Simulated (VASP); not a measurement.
Level of theory: PBE GGA, VASP's PBE PAW potentials (set 64) (plane waves; VASP).

The input files of a VASP run:

POSCAR:
```
InP
1.0
  0.0000000000   2.7213416281   2.7213416281
  2.7213416281   0.0000000000   2.7213416281
  2.7213416281   2.7213416281   0.0000000000
In P
1 1
direct
  1.0000000000   1.0000000000   1.0000000000
  0.2500000000   0.2500000000   0.2500000000
```

INCAR:
```
! general
SYSTEM  = InP
PREC    = Accurate
ENCUT   = 500
LREAL   = .FALSE.
LASPH   = .TRUE.   ! aspherical one-centre terms

! electronic loop
EDIFF   = 1E-6
NELM    = 100   ! most electronic steps
ALGO    = Normal
LMAXMIX = 4   ! l cut-off of mixed one-centre charges

! smearing
ISMEAR  = 0   ! Gaussian
SIGMA   = 0.05   ! width (eV)

! functional
GGA     = PE   ! PBE

! ions
IBRION  = 2   ! conjugate gradients
NSW     = 40
ISIF    = 3   ! ions, shape and volume
EDIFFG  = -0.02   ! ionic stop
PSTRESS = 300   ! kbar

! output
LWAVE   = .FALSE.
LCHARG  = .FALSE.
```

KPOINTS:
```
Automatic mesh
0
Gamma
8 8 8
0 0 0
```

POTCAR, in this order: In_d P (PBE.64 set). Program: vasp_std.

Unless said otherwise, spin-orbit coupling is left out, though it shifts the bands of the heavy elements here.

Estimate the energy per atom (σ→0) and band gap (on the k-mesh).

```
Quantity                          Result
------------------------  --------------
energy per atom (σ→0)     -3.743 eV/atom
band gap (on the k-mesh)         1.29 eV
```

### OSZICAR
```
...
DAV:   7    -0.748694629926E+01    0.60511E-01   -0.34734E-01  1018   0.649E+00    0.160E+00
DAV:   8    -0.748557162872E+01    0.13747E-02   -0.34393E-02  1019   0.308E+00    0.705E-01
DAV:   9    -0.748589171075E+01   -0.32008E-03   -0.26038E-03  1057   0.109E+00    0.306E-01
DAV:  10    -0.748594915426E+01   -0.57444E-04   -0.24773E-04  1064   0.156E-01    0.192E-01
DAV:  11    -0.748599457609E+01   -0.45422E-04   -0.27539E-04   814   0.246E-01    0.249E-01
DAV:  12    -0.748600338293E+01   -0.88068E-05   -0.46294E-05   807   0.754E-02    0.467E-02
DAV:  13    -0.748600339800E+01   -0.15075E-07   -0.45843E-06   949   0.162E-02
   1 F= 0.61266189E-01 E0= 0.61266189E-01  d E =0.612662E-01
```

The compound is InP in the zinc blende structure. It was relaxed first under an external pressure of 30 GPa, where zinc blende is no longer the stable phase: real InP turns to rock salt at a lower pressure. F and E0 in the last OSZICAR line include the pressure–volume term.
